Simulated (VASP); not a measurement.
# A VASP study of LaCrSb3 (LDA + U): structure first, properties next, part 8 of 10

Aim: relax LaCrSb3 with LDA + U, compute its properties on that cell and hold them against experiment. The start is a computed cell from the Materials Project.

VASP 6.6.1; LDA, DFT+U (Cr d 4 eV), spin-polarised from a ferromagnetic start; plane waves and PAW (La, Cr_pv, Sb).

Still holding for the runs below: The magnetic state follows from one typed start and may not be the lowest. The k-mesh is coarse for a metal. A U on the itinerant d states of such a compound is hard to justify; it moves the bands at the Fermi level and favours large moments.

So far, largest spin moment in the PAW sphere (μB): step 2 (relaxing cell and atoms (LDA + U)) 3.73; step 7 (volume scan with LDA + U, volume scale 0.94) 3.66.

### Step 8. Volume scan with LDA + U, volume scale 0.96

File INCAR:

```
SYSTEM = LaCrSb3
PREC = Accurate
ENCUT = 400
EDIFF = 1E-06
NELM = 150
ISMEAR = 0
SIGMA = 0.05
LREAL = .FALSE.
ALGO = Normal
GGA = CA
NBANDS = 115
ISPIN = 2
MAGMOM = 0.012 0.012 0.012 0.012 3.733 3.733 3.733 3.733 -0.131 -0.131 -0.131 -0.131 -0.056 -0.056 -0.056 -0.056 0.012 0.012 0.012 0.012
LDAU = .TRUE.
LDAUTYPE = 2
LDAUL = -1 2 -1
LDAUU = 0 4 0
LDAUJ = 0 0 0
LDAUPRINT = 1
LASPH = .TRUE.
LMAXMIX = 6
AMIX = 0.2
BMIX = 1E-04
AMIX_MAG = 0.8
BMIX_MAG = 1E-04
LORBIT = 11
LWAVE = .FALSE.
LCHARG = .FALSE.
KPAR = 2
NCORE = 4
ISIF = 2
```

File POSCAR:

```
LaCrSb3
1.0
   13.0348365279      0.0000000000      0.0000000000
    0.0000000000      5.9535809533      0.0000000000
    0.0000000000      0.0000000000      6.2171656177
La Cr Sb
4 4 12
Direct
    0.6918619891      0.5001707157      0.2500000000
    0.3081380109      0.4998292843      0.7500000000
    0.6918619891      0.9998292843      0.7500000000
    0.3081380109      0.0001707157      0.2500000000
    0.0932577550      0.7500000000      0.5000000000
    0.9067422450      0.2500000000      0.0000000000
    0.9067422450      0.2500000000      0.5000000000
    0.0932577550      0.7500000000      0.0000000000
    0.9331496222      0.6262861678      0.2500000000
    0.0668503778      0.3737138322      0.7500000000
    0.9331496222      0.8737138322      0.7500000000
    0.0668503778      0.1262861678      0.2500000000
    0.7718095287      0.9932486428      0.2500000000
    0.2281904713      0.0067513472      0.7500000000
    0.7718095287      0.5067513572      0.7500000000
    0.2281904713      0.4932486528      0.2500000000
    0.4990425953      0.7500000000      0.5000000000
    0.5009574047      0.2500000000      0.0000000000
    0.5009574047      0.2500000000      0.5000000000
    0.4990425953      0.7500000000      0.0000000000
```

File KPOINTS:

```
Automatic mesh
0
Gamma
2 3 3
0 0 0
```

PAW data sets: La, Cr_pv and Sb (LDA family, release 64).

The run is started by

```sh
> mpirun -np 8 vasp_std
```

Output:

```text
[... set-up lines as in an earlier step ...]
 entering main loop
       N       E                     dE             d eps       ncg     rms          rms(c)
DAV:   1     0.159366537105E+04    0.15937E+04   -0.46925E+04  3912   0.126E+03
DAV:   2     0.211152758174E+03   -0.13825E+04   -0.12734E+04  3920   0.361E+02
DAV:   3    -0.703792005910E+02   -0.28153E+03   -0.25305E+03  3936   0.164E+02
DAV:   4    -0.119270705961E+03   -0.48892E+02   -0.42886E+02  5957   0.599E+01
DAV:   5    -0.124478015744E+03   -0.52073E+01   -0.49660E+01  6840   0.218E+01    0.367E+01
DAV:   6    -0.195677037202E+03   -0.71199E+02   -0.38173E+02  5936   0.677E+01    0.677E+01
DAV:   7    -0.111665637017E+03    0.84011E+02   -0.23662E+02  6395   0.598E+01    0.278E+01
DAV:   8    -0.117759412463E+03   -0.60938E+01   -0.70919E+01  6384   0.270E+01    0.143E+01
DAV:   9    -0.119171995247E+03   -0.14126E+01   -0.77739E+00  6744   0.872E+00    0.112E+01
DAV:  10    -0.120331538861E+03   -0.11595E+01   -0.24827E+00  6392   0.453E+00    0.734E+00
DAV:  11    -0.120269335872E+03    0.62203E-01   -0.24402E+00  5696   0.417E+00    0.634E+00
DAV:  12    -0.120020905544E+03    0.24843E+00   -0.82653E-01  6048   0.287E+00    0.649E+00
DAV:  13    -0.120261151777E+03   -0.24025E+00   -0.19679E-01  6664   0.180E+00    0.385E+00
DAV:  14    -0.120279725894E+03   -0.18574E-01   -0.79537E-02  6208   0.809E-01    0.280E+00
DAV:  15    -0.120322923402E+03   -0.43198E-01   -0.12810E-01  5840   0.109E+00    0.110E+00
DAV:  16    -0.120324238210E+03   -0.13148E-02   -0.30079E-02  6256   0.539E-01    0.705E-01
DAV:  17    -0.120324781900E+03   -0.54369E-03   -0.31079E-03  6496   0.201E-01    0.412E-01
DAV:  18    -0.120325156386E+03   -0.37449E-03   -0.99334E-04  6416   0.119E-01    0.254E-01
DAV:  19    -0.120325231848E+03   -0.75462E-04   -0.61234E-04  6096   0.797E-02    0.996E-02
DAV:  20    -0.120325253509E+03   -0.21661E-04   -0.13441E-04  6440   0.390E-02    0.476E-02
DAV:  21    -0.120325247379E+03    0.61298E-05   -0.25187E-05  6624   0.174E-02    0.365E-02
DAV:  22    -0.120325249745E+03   -0.23662E-05   -0.29665E-05  5624   0.228E-02    0.138E-02
DAV:  23    -0.120325250195E+03   -0.44945E-06   -0.60666E-06  4608   0.937E-03
   1 F= -.12032525E+03 E0= -.12032066E+03  d E =-.918284E-02  mag=    14.7930
```

Wall time 1.7 min (8 MPI ranks of Intel Xeon 6975P-C (Granite Rapids), shared host); peak memory 2.3 GiB; 13 min of CPU time.

Parts of OUTCAR (step 8):

```text
   ENCUT  =  400.0 eV  29.40 Ry    5.42 a.u.  21.26  9.71 10.14*2*pi/ulx,y,z

   NELECT =     152.0000    total number of electrons

atom =   5  type =  2  l = 2

 onsite density matrix

spin component  1

  0.8070 -0.0000 -0.0000 -0.0595 -0.0000
 -0.0000  0.7553 -0.0041 -0.0000 -0.0633
 -0.0000 -0.0041  0.8601 -0.0000  0.0101
 -0.0595 -0.0000 -0.0000  0.7409 -0.0000
 -0.0000 -0.0633  0.0101 -0.0000  0.8024

spin component  2

  0.0675 -0.0000 -0.0000  0.0342 -0.0000
 -0.0000  0.0725  0.0070  0.0000  0.0364
 -0.0000  0.0070  0.0389  0.0000  0.0009
  0.0342  0.0000  0.0000  0.0851 -0.0000
 -0.0000  0.0364  0.0009 -0.0000  0.0525

 occupancies and eigenvectors

  o =  0.0239  v =  0.0000  0.0000  0.0000  0.0000  0.0000  0.0000  0.6038 -0.2399 -0.0000 -0.7602      0.0000  0.0000  0.0000  0.0000  0.0000  0.0000  0.0000  0.0000  0.0000  0.0000
  o =  0.0392  v =  0.0000  0.0000  0.0000  0.0000  0.0000  0.0000  0.0693  0.9658  0.0000 -0.2497      0.0000  0.0000  0.0000  0.0000  0.0000  0.0000  0.0000  0.0000  0.0000  0.0000
  o =  0.0410  v =  0.0000  0.0000  0.0000  0.0000  0.0000 -0.7903  0.0000 -0.0000  0.6127 -0.0000      0.0000  0.0000  0.0000  0.0000  0.0000  0.0000  0.0000  0.0000  0.0000  0.0000
  o =  0.1009  v =  0.0000  0.0000  0.0000  0.0000  0.0000  0.0000  0.7941  0.0981  0.0000  0.5998      0.0000  0.0000  0.0000  0.0000  0.0000  0.0000  0.0000  0.0000  0.0000  0.0000
  o =  0.1115  v =  0.0000  0.0000  0.0000  0.0000  0.0000  0.6127  0.0000 -0.0000  0.7903 -0.0000      0.0000  0.0000  0.0000  0.0000  0.0000  0.0000  0.0000  0.0000  0.0000  0.0000
  o =  0.7059  v =  0.5072  0.0000  0.0000  0.8618  0.0000  0.0000  0.0000  0.0000  0.0000  0.0000      0.0000  0.0000  0.0000  0.0000  0.0000  0.0000  0.0000  0.0000  0.0000  0.0000
  o =  0.7113  v =  0.0000  0.8203 -0.0163  0.0000  0.5717  0.0000  0.0000  0.0000  0.0000  0.0000      0.0000  0.0000  0.0000  0.0000  0.0000  0.0000  0.0000  0.0000  0.0000  0.0000
  o =  0.8406  v =  0.0000 -0.5088 -0.4774  0.0000  0.7164  0.0000  0.0000  0.0000  0.0000  0.0000      0.0000  0.0000  0.0000  0.0000  0.0000  0.0000  0.0000  0.0000  0.0000  0.0000
  o =  0.8420  v = -0.8618  0.0000  0.0000  0.5072  0.0000  0.0000  0.0000  0.0000  0.0000  0.0000      0.0000  0.0000  0.0000  0.0000  0.0000  0.0000  0.0000  0.0000  0.0000  0.0000
  o =  0.8660  v =  0.0000  0.2612 -0.8786  0.0000 -0.3999  0.0000  0.0000  0.0000  0.0000  0.0000      0.0000  0.0000  0.0000  0.0000  0.0000  0.0000  0.0000  0.0000  0.0000  0.0000

atom =   6  type =  2  l = 2

 onsite density matrix

spin component  1

  0.8070  0.0000 -0.0000  0.0595  0.0000
  0.0000  0.7553  0.0041 -0.0000  0.0633
 -0.0000  0.0041  0.8601  0.0000  0.0101
  0.0595 -0.0000  0.0000  0.7409  0.0000
  0.0000  0.0633  0.0101  0.0000  0.8024

spin component  2

  0.0675  0.0000 -0.0000 -0.0342 -0.0000
  0.0000  0.0725 -0.0070  0.0000 -0.0364
 -0.0000 -0.0070  0.0389  0.0000  0.0009
 -0.0342  0.0000  0.0000  0.0851  0.0000
 -0.0000 -0.0364  0.0009  0.0000  0.0525

 occupancies and eigenvectors

  o =  0.0239  v =  0.0000  0.0000  0.0000  0.0000  0.0000  0.0000  0.6038  0.2399 -0.0000  0.7602      0.0000  0.0000  0.0000  0.0000  0.0000  0.0000  0.0000  0.0000  0.0000  0.0000
  o =  0.0392  v =  0.0000  0.0000  0.0000  0.0000  0.0000  0.0000 -0.0693  0.9658 -0.0000 -0.2497      0.0000  0.0000  0.0000  0.0000  0.0000  0.0000  0.0000  0.0000  0.0000  0.0000
  o =  0.0410  v =  0.0000  0.0000  0.0000  0.0000  0.0000 -0.7903  0.0000 -0.0000 -0.6127 -0.0000      0.0000  0.0000  0.0000  0.0000  0.0000  0.0000  0.0000  0.0000  0.0000  0.0000
  o =  0.1009  v =  0.0000  0.0000  0.0000  0.0000  0.0000  0.0000 -0.7941  0.0981 -0.0000  0.5998      0.0000  0.0000  0.0000  0.0000  0.0000  0.0000  0.0000  0.0000  0.0000  0.0000
  o =  0.1115  v =  0.0000  0.0000  0.0000  0.0000  0.0000 -0.6127  0.0000  0.0000  0.7903  0.0000      0.0000  0.0000  0.0000  0.0000  0.0000  0.0000  0.0000  0.0000  0.0000  0.0000
[...]
E-fermi :   9.1028

 spin component 1
 k-point     1 :       0.0000    0.0000    0.0000
  band No.  band energies     occupation
    ...
     77       7.5946      1.00000
     78       7.7323      1.00000
     79       7.7670      1.00000
     80       8.1050      1.00000
     81       8.9420      1.00000
     82       9.2771      0.00000
     83       9.6112      0.00000
     84       9.6353      0.00000
     85       9.8449      0.00000
     86       9.9008      0.00000
    ...

 k-point     2 :       0.5000    0.0000    0.0000
  band No.  band energies     occupation
    ...
     77       7.6460      1.00000
     78       7.7283      1.00000
     79       7.8357      1.00000
     80       7.9844      1.00000
     81       9.0128      0.99457
     82       9.2760      0.00000
     83       9.4176      0.00000
     84       9.7172      0.00000
     85       9.8672      0.00000
     86       9.9833      0.00000
    ...

  Total        9.6574503     11.2861948      8.7899318      0.0000000      0.0000000      0.0000000
  in kB       32.0698387     37.4784683     29.1890392      0.0000000      0.0000000      0.0000000
  external PRESSURE =      32.9124487 kB  Pullay stress =       0.0000000 kB

 POSITION                                       TOTAL-FORCE (eV/Angst)
 -----------------------------------------------------------------------------------
      9.01831      2.97781      1.55429        -0.010556     -0.021392      0.000000
      4.01653      2.97577      4.66287         0.010556      0.021392      0.000000
      9.01831      5.95256      4.66287        -0.010556      0.021392      0.000000
      4.01653      0.00102      1.55429         0.010556     -0.021392      0.000000
      1.21560      4.46519      3.10858         0.077150     -0.000000      0.000000
     11.81924      1.48840      0.00000        -0.077150     -0.000000      0.000000
     11.81924      1.48840      3.10858        -0.077150     -0.000000     -0.000000
      1.21560      4.46519      0.00000         0.077150     -0.000000     -0.000000
     12.16345      3.72865      1.55429        -0.043007      0.013011     -0.000000
      0.87138      2.22494      4.66287         0.043007     -0.013011      0.000000
     12.16345      5.20173      4.66287        -0.043007     -0.013011     -0.000000
      0.87138      0.75185      1.55429         0.043007      0.013011      0.000000
     10.06041      5.91339      1.55429        -0.077185      0.006186     -0.000000
      2.97443      0.04019      4.66287         0.077185     -0.006186     -0.000000
     10.06041      3.01699      4.66287        -0.077185     -0.006186      0.000000
      2.97443      2.93660      1.55429         0.077185      0.006186      0.000000
      6.50494      4.46519      3.10858         0.010896     -0.000000      0.000000
      6.52990      1.48840      0.00000        -0.010896     -0.000000      0.000000
      6.52990      1.48840      3.10858        -0.010896     -0.000000      0.000000
      6.50494      4.46519      0.00000         0.010896     -0.000000      0.000000
 -----------------------------------------------------------------------------------
    total drift:                               -0.000008      0.000000      0.000000

  FREE ENERGIE OF THE ION-ELECTRON SYSTEM (eV)
  ---------------------------------------------------
  free  energy   TOTEN  =      -120.3252501948 eV

  energy  without entropy=     -120.3160673525  energy(sigma->0) =     -120.32065877

 magnetization (x)
# of ion       s       p       d       f       tot
--------------------------------------------------
    1       -0.002  -0.002   0.010   0.007   0.014
    2       -0.002  -0.002   0.010   0.007   0.014
    3       -0.002  -0.002   0.010   0.007   0.014
    4       -0.002  -0.002   0.010   0.007   0.014
    5        0.029   0.024   3.635   0.000   3.689
    6        0.029   0.024   3.635   0.000   3.689
    7        0.029   0.024   3.635   0.000   3.689
    8        0.029   0.024   3.635   0.000   3.689
    9       -0.007  -0.126   0.008   0.000  -0.125
   10       -0.007  -0.126   0.008   0.000  -0.125
   11       -0.007  -0.126   0.008   0.000  -0.125
   12       -0.007  -0.126   0.008   0.000  -0.125
   13       -0.005  -0.056   0.006   0.000  -0.055
   14       -0.005  -0.056   0.006   0.000  -0.055
   15       -0.005  -0.056   0.006   0.000  -0.055
   16       -0.005  -0.056   0.006   0.000  -0.055
   17        0.001   0.008   0.001   0.000   0.010
   18        0.001   0.008   0.001   0.000   0.010
   19        0.001   0.008   0.001   0.000   0.010
   20        0.001   0.008   0.001   0.000   0.010
--------------------------------------------------
tot          0.063  -0.605  14.641   0.029  14.128

[... 5 parts as in an earlier step ...]

[... 16 further parts left out ...]
```

Numbers from this step:

| Property | Result |
| --- | --- |
| free energy (TOTEN) | -120.3253 eV |
| energy at zero smearing | -120.3207 eV |
| Fermi energy | 9.103 eV |
| pressure | 3.291 GPa |
| moment of the cell, from the last line of the log | 14.79 μB |

Force by atom:

```tsv
atom	x (eV/Å)	y (eV/Å)	z (eV/Å)	size
La1	-0.0106	-0.0214	0.0000	0.0239
La2	0.0106	0.0214	0.0000	0.0239
La3	-0.0106	0.0214	0.0000	0.0239
La4	0.0106	-0.0214	0.0000	0.0239
Cr5	0.0771	0.0000	0.0000	0.0771
Cr6	-0.0771	0.0000	0.0000	0.0771
Cr7	-0.0771	0.0000	0.0000	0.0771
Cr8	0.0771	0.0000	0.0000	0.0771
Sb9	-0.0430	0.0130	0.0000	0.0449
Sb10	0.0430	-0.0130	0.0000	0.0449
Sb11	-0.0430	-0.0130	0.0000	0.0449
Sb12	0.0430	0.0130	0.0000	0.0449
Sb13	-0.0772	0.0062	0.0000	0.0774
Sb14	0.0772	-0.0062	0.0000	0.0774
Sb15	-0.0772	-0.0062	0.0000	0.0774
Sb16	0.0772	0.0062	0.0000	0.0774
Sb17	0.0109	0.0000	0.0000	0.0109
Sb18	-0.0109	0.0000	0.0000	0.0109
Sb19	-0.0109	0.0000	0.0000	0.0109
Sb20	0.0109	0.0000	0.0000	0.0109
```

The pressure falls from 5.23 to 3.29 GPa.

The run ends at a pressure of 3.29 GPa, with forces up to 0.077 eV/Å.

### Step 9. Volume scan with LDA + U, volume scale 0.98

INCAR is that of step 8.

POSCAR: that of step 8 with these lines changed.

```diff
@@ -2,5 +2,5 @@
 1.0
-   13.0348365279      0.0000000000      0.0000000000
-    0.0000000000      5.9535809533      0.0000000000
-    0.0000000000      0.0000000000      6.2171656177
+   13.1247347931      0.0000000000      0.0000000000
+    0.0000000000      5.9946414298      0.0000000000
+    0.0000000000      0.0000000000      6.2600439770
 La Cr Sb
```

KPOINTS is that of step 8.

The run is started by

```sh
> mpirun -np 8 vasp_std
```

Output:

```text
[... set-up lines as in an earlier step ...]
 entering main loop
       N       E                     dE             d eps       ncg     rms          rms(c)
DAV:   1     0.156310088137E+04    0.15631E+04   -0.47239E+04  3942   0.125E+03
DAV:   2     0.206766229025E+03   -0.13563E+04   -0.12497E+04  3936   0.357E+02
DAV:   3    -0.721279795338E+02   -0.27889E+03   -0.25121E+03  3986   0.162E+02
DAV:   4    -0.119326554080E+03   -0.47199E+02   -0.41233E+02  5946   0.585E+01
[...]
DAV:  22    -0.120486707577E+03   -0.14368E-05   -0.14247E-05  5328   0.160E-02    0.146E-02
DAV:  23    -0.120486709231E+03   -0.16536E-05   -0.70219E-06  4888   0.787E-03    0.102E-02
DAV:  24    -0.120486709539E+03   -0.30859E-06   -0.72211E-07  2728   0.513E-03
   1 F= -.12048671E+03 E0= -.12048203E+03  d E =-.936381E-02  mag=    14.8783
```

Elapsed: 1.8 min, on 8 MPI ranks; peak memory 2.4 GiB; 14 min of CPU time.

Parts of OUTCAR (step 9):

```text
  Total        4.6228337      5.4385553      4.2283052      0.0000000      0.0000000      0.0000000
  in kB       15.0379183     17.6914326     13.7545309      0.0000000      0.0000000      0.0000000
  external PRESSURE =      15.4946273 kB  Pullay stress =       0.0000000 kB

 POSITION                                       TOTAL-FORCE (eV/Angst)
 -----------------------------------------------------------------------------------
      9.08051      2.99834      1.56501        -0.005738     -0.008088     -0.000000
      4.04423      2.99630      4.69503         0.005738      0.008088     -0.000000
      9.08051      5.99362      4.69503        -0.005738      0.008088     -0.000000
      4.04423      0.00102      1.56501         0.005738     -0.008088     -0.000000
      1.22398      4.49598      3.13002         0.037741      0.000000     -0.000000
     11.90075      1.49866      0.00000        -0.037741      0.000000      0.000000
     11.90075      1.49866      3.13002        -0.037741      0.000000      0.000000
      1.22398      4.49598      0.00000         0.037741      0.000000     -0.000000
     12.24734      3.75436      1.56501        -0.020105      0.007786      0.000000
      0.87739      2.24028      4.69503         0.020105     -0.007786     -0.000000
     12.24734      5.23760      4.69503        -0.020105     -0.007786     -0.000000
      0.87739      0.75704      1.56501         0.020105      0.007786      0.000000
     10.12980      5.95417      1.56501        -0.040073      0.003165      0.000000
      2.99494      0.04047      4.69503         0.040073     -0.003165     -0.000000
[...]
-----------------------------------------------------------------------------------
    total drift:                               -0.000008     -0.000000      0.000000

  FREE ENERGIE OF THE ION-ELECTRON SYSTEM (eV)
  ---------------------------------------------------
  free  energy   TOTEN  =      -120.4867095393 eV

  energy  without entropy=     -120.4773457321  energy(sigma->0) =     -120.48202764

 magnetization (x)
# of ion       s       p       d       f       tot
--------------------------------------------------
    1       -0.002  -0.002   0.009   0.007   0.013
    2       -0.002  -0.002   0.009   0.007   0.013
    3       -0.002  -0.002   0.009   0.007   0.013
    4       -0.002  -0.002   0.009   0.007   0.013
    5        0.029   0.024   3.659   0.000   3.712
    6        0.029   0.024   3.659   0.000   3.712
    7        0.029   0.024   3.659   0.000   3.712
    8        0.029   0.024   3.659   0.000   3.712
    9       -0.007  -0.129   0.008   0.000  -0.128
   10       -0.007  -0.129   0.008   0.000  -0.128
   11       -0.007  -0.129   0.008   0.000  -0.128
   12       -0.007  -0.129   0.008   0.000  -0.128
   13       -0.005  -0.056   0.006   0.000  -0.055
[...]
--------------------------------------------------
tot          0.067  -0.616  14.729   0.028  14.208

[... 1 part as in an earlier step ...]

[... 2 further parts left out ...]
[key lines of the parts left out:]
E-fermi :   8.8464
```

Spin moment in the PAW sphere by atom:

```tsv
atom	spin moment in the PAW sphere (μB)
La1	0.01
La2	0.01
La3	0.01
La4	0.01
Cr5	3.71
Cr6	3.71
Cr7	3.71
Cr8	3.71
Sb9	-0.13
Sb10	-0.13
Sb11	-0.13
Sb12	-0.13
Sb13	-0.06
Sb14	-0.06
Sb15	-0.06
Sb16	-0.06
Sb17	0.01
Sb18	0.01
Sb19	0.01
Sb20	0.01
```

The pressure falls from 3.29 to 1.55 GPa.

The run ends at a pressure of 1.55 GPa, with forces up to 0.040 eV/Å.

(Continued in part 9 of 10.)

[Lines on the potential files, build, host, timing and source positions are cut from VASP's logs without a mark.]

[Logs are printed without paths, hosts, clocks, repeated set-up lines and the standing remarks that a program may print on its own settings, such as how far it seeks lower states.]

[Hosts, paths, dates, database ids (printed as entryN), source tags and the programs' standing remarks are cut or masked in the printed files.]

[A measured line is paired with the nearest computed mode of its activity, which favours agreement.]

[In band tables of VASP the shares of atoms and orbitals are scaled to a sum of 1 inside the atoms' spheres.]
